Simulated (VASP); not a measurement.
Output of a VASP run:

OUTCAR:
```
 ion  position               nearest neighbor table
   1  0.667  0.333  0.250-   2 2.40   2 2.40   2 2.40   2 2.40   2 2.40   2 2.40
   2  0.333  0.667  0.750-   1 2.40   1 2.40   1 2.40   1 2.40   1 2.40   1 2.40
  LATTYP: Found a hexagonal cell.
 ALAT       =     2.4244605367
 C/A-ratio  =     1.6120721682
 Subroutine PRICEL returns:
 Original cell was already a primitive cell.
 Subroutine GETGRP returns: Found 12 space group operations
The static configuration has the point symmetry D_3d.
The dynamic configuration has the point symmetry D_3d.
The overall configuration has the point symmetry D_3d.
 Subroutine INISYM returns: Found 12 space group operations
 Subroutine IBZKPT returns following result:
 Found    211 irreducible k-points:

 Following reciprocal coordinates:
            Coordinates               Weight
  0.000000  0.000000  0.000000      1.000000
  0.066667  0.000000  0.000000      6.000000
  0.133333 -0.000000  0.000000      6.000000
  0.200000  0.000000  0.000000      6.000000
  0.266667 -0.000000  0.000000      6.000000
  0.333333  0.000000  0.000000      6.000000
  0.400000  0.000000  0.000000      6.000000
  0.466667  0.000000  0.000000      6.000000
  0.066667  0.066667  0.000000      6.000000
  0.133333  0.066667  0.000000     12.000000
  0.200000  0.066667  0.000000     12.000000
  0.266667  0.066667  0.000000     12.000000
  0.333333  0.066667  0.000000     12.000000
  0.400000  0.066667  0.000000     12.000000
  0.466667  0.066667  0.000000      6.000000
  0.133333  0.133333  0.000000      6.000000
  0.200000  0.133333  0.000000     12.000000
  0.266667  0.133333  0.000000     12.000000
  0.333333  0.133333  0.000000     12.000000
  0.400000  0.133333  0.000000     12.000000
  0.200000  0.200000  0.000000      6.000000
  0.266667  0.200000  0.000000     12.000000
  0.333333  0.200000  0.000000     12.000000
  0.400000  0.200000  0.000000      6.000000
  0.266667  0.266667  0.000000      6.000000
  0.333333  0.266667  0.000000     12.000000
  0.333333  0.333333  0.000000      2.000000
  0.000000  0.000000  0.111111      2.000000
  0.066667  0.000000  0.111111      6.000000
  0.000000  0.066667  0.111111      6.000000
  0.133333 -0.000000  0.111111      6.000000
  0.000000  0.133333  0.111111      6.000000
  0.200000  0.000000  0.111111      6.000000
  0.000000  0.200000  0.111111      6.000000
  0.266667 -0.000000  0.111111      6.000000
  0.000000  0.266667  0.111111      6.000000
  0.333333  0.000000  0.111111      6.000000
  0.000000  0.333333  0.111111      6.000000
  0.400000  0.000000  0.111111      6.000000
  0.000000  0.400000  0.111111      6.000000
   k-points           NKPTS =    211   k-points in BZ     NKDIM =    211   number of bands    NBANDS=     15
   number of dos      NEDOS =    301   number of ions     NIONS =      2
   total plane-waves  NPLWV =   7168
   dimension x,y,z NGX =    16 NGY =   16 NGZ =   28
   dimension x,y,z NGXF=    32 NGYF=   32 NGZF=   56
   ions per type =               2
   PREC   = accura    normal or accurate (medium, high low for compatibility)
   ISTART =      0    job   : 0-new  1-cont  2-samecut
   ICHARG =      2    charge: 1-file 2-atom 10-const
   ISPIN  =      2    spin polarized calculation?
   LNONCOLLINEAR =      F non collinear calculations
   LSORBIT =      F    spin-orbit coupling
   INIWAV =      1    electr: 0-lowe 1-rand  2-diag
   ENCUT  =  400.0 eV  29.40 Ry    5.42 a.u.   3.95  3.95  6.37*2*pi/ulx,y,z
   NELM   =    100;   NELMIN=  2; NELMDL= -5     # of ELM steps
   EDIFF  = 0.1E-07   stopping-criterion for ELM
   LREAL  =      F    real-space projection
   NLSPLINE    = F    spline interpolate recip. space projectors
   LMAXMIX     =    4 max onsite mixed and CHGCAR
   VOSKOWN=      0    Vosko Wilk Nusair interpolation
   EDIFFG = -.1E-02   stopping-criterion for IOM
   NSW    =     30    number of steps for IOM
...
```

File OSZICAR:
```
       N       E                     dE             d eps       ncg     rms          rms(c)
DAV:   1     0.679805669926E+02    0.67981E+02   -0.70031E+03 13012   0.135E+03
DAV:   2    -0.167094316590E+02   -0.84690E+02   -0.78150E+02 12681   0.242E+02
DAV:   3    -0.186272388478E+02   -0.19178E+01   -0.18672E+01 15348   0.506E+01
DAV:   4    -0.186593645537E+02   -0.32126E-01   -0.32116E-01 18368   0.500E+00
DAV:   5    -0.186596743680E+02   -0.30981E-03   -0.30980E-03 15754   0.460E-01    0.164E+01
DAV:   6    -0.166341488792E+02    0.20255E+01   -0.12991E+01 13920   0.767E+01    0.749E+00
DAV:   7    -0.162870552382E+02    0.34709E+00   -0.17443E+00 14550   0.267E+01    0.391E+00
DAV:   8    -0.162669379153E+02    0.20117E-01   -0.15088E-02 18333   0.138E+00    0.216E+00
DAV:   9    -0.162511584593E+02    0.15779E-01   -0.33592E-03 19516   0.878E-01    0.679E-01
DAV:  10    -0.162514335483E+02   -0.27509E-03   -0.22729E-04 17117   0.213E-01    0.489E-01
DAV:  11    -0.162518827673E+02   -0.44922E-03   -0.44058E-04 15517   0.364E-01    0.714E-02
DAV:  12    -0.162518899313E+02   -0.71639E-05   -0.24399E-05 16349   0.589E-02    0.198E-02
DAV:  13    -0.162518873297E+02    0.26016E-05   -0.23440E-06 18380   0.240E-02    0.111E-02
DAV:  14    -0.162518883883E+02   -0.10587E-05   -0.38159E-07 17009   0.104E-02    0.631E-03
DAV:  15    -0.162518882435E+02    0.14487E-06   -0.16842E-07 14843   0.799E-03    0.199E-03
DAV:  16    -0.162518882928E+02   -0.49329E-07   -0.66369E-09  7723   0.157E-03    0.550E-04
DAV:  17    -0.162518883071E+02   -0.14266E-07   -0.14463E-09  7226   0.508E-04    0.242E-04
DAV:  18    -0.162518883011E+02    0.59842E-08   -0.46569E-10  7100   0.301E-04
   1 F= -.16251888E+02 E0= -.16251652E+02  d E =-.162519E+02  mag=     2.9750
       N       E                     dE             d eps       ncg     rms          rms(c)
DAV:   1    -0.162518883253E+02   -0.18248E-07   -0.19285E-04 13094   0.967E-02    0.563E-03
DAV:   2    -0.162518887864E+02   -0.46108E-06   -0.32706E-06 15798   0.230E-02    0.284E-03
DAV:   3    -0.162518888353E+02   -0.48936E-07   -0.91875E-08 15349   0.256E-03    0.917E-04
DAV:   4    -0.162518888211E+02    0.14196E-07   -0.73884E-09  8017   0.976E-04    0.308E-04
DAV:   5    -0.162518888194E+02    0.16864E-08   -0.31330E-09  6757   0.572E-04
   2 F= -.16251889E+02 E0= -.16251652E+02  d E =-.518366E-06  mag=     2.9750
```

OUTCAR:
```
------------------------ aborting loop because EDIFF is reached ----------------------------------------
  FORCE on cell =-STRESS in cart. coord.  units (eV):
  Direction    XX          YY          ZZ          XY          YZ          ZX
  --------------------------------------------------------------------------------------
  Total        0.0033194      0.0033194     -0.0054349      0.0000000      0.0000000      0.0000000
  in kB        0.2673070      0.2673070     -0.4376637      0.0000000      0.0000000      0.0000000
  external PRESSURE =       0.0323168 kB  Pullay stress =       0.0000000 kB
  volume of cell :       19.90
      direct lattice vectors                 reciprocal lattice vectors
     2.424460537  0.000000000  0.000000000     0.412462890  0.238135555  0.000000000
    -1.212230268  2.099644463  0.000000000     0.000000000  0.476271110  0.000000000
     0.000000000  0.000000000  3.908405354     0.000000000  0.000000000  0.255858825
 POSITION                                       TOTAL-FORCE (eV/Angst)
 -----------------------------------------------------------------------------------
      1.21223      0.69988      0.97711         0.000000      0.000000     -0.000265
     -0.00000      1.39976      2.93129        -0.000000      0.000000      0.000265
 -----------------------------------------------------------------------------------
    total drift:                                0.000000     -0.000000      0.000000
  FREE ENERGIE OF THE ION-ELECTRON SYSTEM (eV)
  ---------------------------------------------------
  free  energy   TOTEN  =       -16.2518888194 eV

  energy  without entropy=      -16.2511794853  energy(sigma->0) =      -16.25165237

 total charge

# of ion       s       p       d       tot
------------------------------------------
    1        0.526   0.595   7.340   8.462
    2        0.526   0.595   7.340   8.462
--------------------------------------------------
tot          1.053   1.190  14.681  16.924

 magnetization (x)

# of ion       s       p       d       tot
------------------------------------------
    1       -0.013  -0.037   1.529   1.479
    2       -0.013  -0.037   1.529   1.479
--------------------------------------------------
tot         -0.026  -0.075   3.059   2.958

 reached required accuracy - stopping structural energy minimisation
```
(Selected blocks of OUTCAR.)

### POSCAR
```
Co
1
    2.4244605367     0.0000000000     0.0000000000
   -1.2122302683     2.0996444629     0.0000000000
    0.0000000000     0.0000000000     3.9084053542
Co
2
Direct
  0.6666670000   0.3333330000   0.2500419044
  0.3333330000   0.6666670000   0.7499580956
```

**Question.** Write an INCAR and KPOINTS that could have produced this output.

**Answer.** Several could match; the one computed here: the input of the run itself, LDA (Ceperley-Alder, Perdew-Zunger), plane waves, VASP's LDA PAW potentials (set 64).

INCAR:
```
# general
SYSTEM   =  Co
PREC     =  Accurate
ENCUT    =  400   # plane-wave cut-off (eV)
LREAL    =  .FALSE.
LASPH    =  .TRUE.   # aspherical one-centre terms

# electronic loop
EDIFF    =  1E-8   # SCF stop (eV)
NELM     =  100
ALGO     =  Normal   # blocked Davidson
LMAXMIX  =  4

# smearing
ISMEAR   =  1   # Methfessel-Paxton
SIGMA    =  0.1   # width (eV)

# spin
ISPIN    =  2

# ions
IBRION   =  1
NSW      =  30
ISIF     =  2   # forces and stress, cell fixed
EDIFFG   =  -0.001   # ionic stop

# output
LWAVE    =  .FALSE.
LCHARG   =  .FALSE.
LORBIT   =  10
```

KPOINTS:
```
Automatic mesh
0
Gamma
15 15 9
0 0 0
```

POTCAR, in this order: Co (LDA.64 set). Program: vasp_std. The INCAR's line for the spin-polarised start is left out here.

The run has a spin-polarised start.

The structure comes from a computed database's Co entry (P-3m1); how it stands against other phases isn't given here. This run relaxes the ions in a fixed cell. It ends in space group P6_3/mmc. Symmetry was kept, so distortions that lower it aren't found. The start is the result of an earlier pass.
